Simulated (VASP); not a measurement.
OSZICAR of a VASP run on MnAs (NiAs type):

### OSZICAR
```
       N       E                     dE             d eps       ncg     rms          rms(c)
DAV:   1     0.433498993772E+03    0.43350E+03   -0.22602E+04  3600   0.190E+03
DAV:   2     0.413421922108E+02   -0.39216E+03   -0.37954E+03  3664   0.539E+02
DAV:   3     0.107702910733E+02   -0.30572E+02   -0.29219E+02  4940   0.163E+02
DAV:   4     0.974231370774E+01   -0.10280E+01   -0.10183E+01  4215   0.285E+01
DAV:   5     0.972000474286E+01   -0.22309E-01   -0.22284E-01  4569   0.484E+00    0.150E+01
DAV:   6    -0.197690316990E+02   -0.29489E+02   -0.11568E+02  3604   0.136E+02    0.735E+00
DAV:   7    -0.114347031076E+02    0.83343E+01   -0.17900E+01  3758   0.406E+01    0.964E+00
DAV:   8    -0.106955398787E+02    0.73916E+00   -0.53428E+00  3746   0.281E+01    0.420E+00
DAV:   9    -0.107332792981E+02   -0.37739E-01   -0.36614E-01  3751   0.551E+00    0.169E+00
DAV:  10    -0.107053033871E+02    0.27976E-01   -0.84350E-02  3872   0.303E+00    0.915E-01
DAV:  11    -0.107200003872E+02   -0.14697E-01   -0.41492E-02  3701   0.236E+00    0.649E-01
DAV:  12    -0.107092648894E+02    0.10735E-01   -0.11160E-02  3648   0.117E+00    0.249E-01
DAV:  13    -0.107084102272E+02    0.85466E-03   -0.31727E-03  4091   0.595E-01    0.794E-02
DAV:  14    -0.107084556439E+02   -0.45417E-04   -0.62207E-04  3947   0.230E-01    0.402E-02
DAV:  15    -0.107084166260E+02    0.39018E-04   -0.57771E-05  3853   0.777E-02    0.286E-02
DAV:  16    -0.107084012834E+02    0.15343E-04   -0.53384E-05  3652   0.784E-02    0.185E-02
DAV:  17    -0.107083960187E+02    0.52647E-05   -0.57102E-06  3346   0.215E-02    0.102E-02
DAV:  18    -0.107083928035E+02    0.32152E-05   -0.39036E-06  3136   0.213E-02    0.364E-03
DAV:  19    -0.107083913186E+02    0.14849E-05   -0.42457E-07  1835   0.718E-03    0.179E-03
DAV:  20    -0.107083917323E+02   -0.41366E-06   -0.10581E-07  1830   0.375E-03
   1 F= -.10708392E+02 E0= -.10708547E+02  d E =-.107084E+02  mag=     5.6115
```

Q: Which electronic solver shows in the log?

A: It is blocked Davidson (ALGO = Normal, or the opening steps of other solvers). The INCAR had ALGO = Normal.

Q: How was spin treated?

A: Collinear spin (ISPIN = 2): the summary line carries one mag value, 5.61 μB in the cell.

Q: Can the final energy be trusted as converged?

A: The calculation finished and met its thresholds. It stopped with EDIFF = 1E-6, NELM = 100, NSW = 60 and EDIFFG = -0.02 after 1 ionic step (revTPSS meta-GGA, plane waves, VASP's PBE PAW potentials (set 64)).

The compound is MnAs in the NiAs type structure. It was relaxed first, which changed the volume by -10 %. The start is the result of an earlier pass.
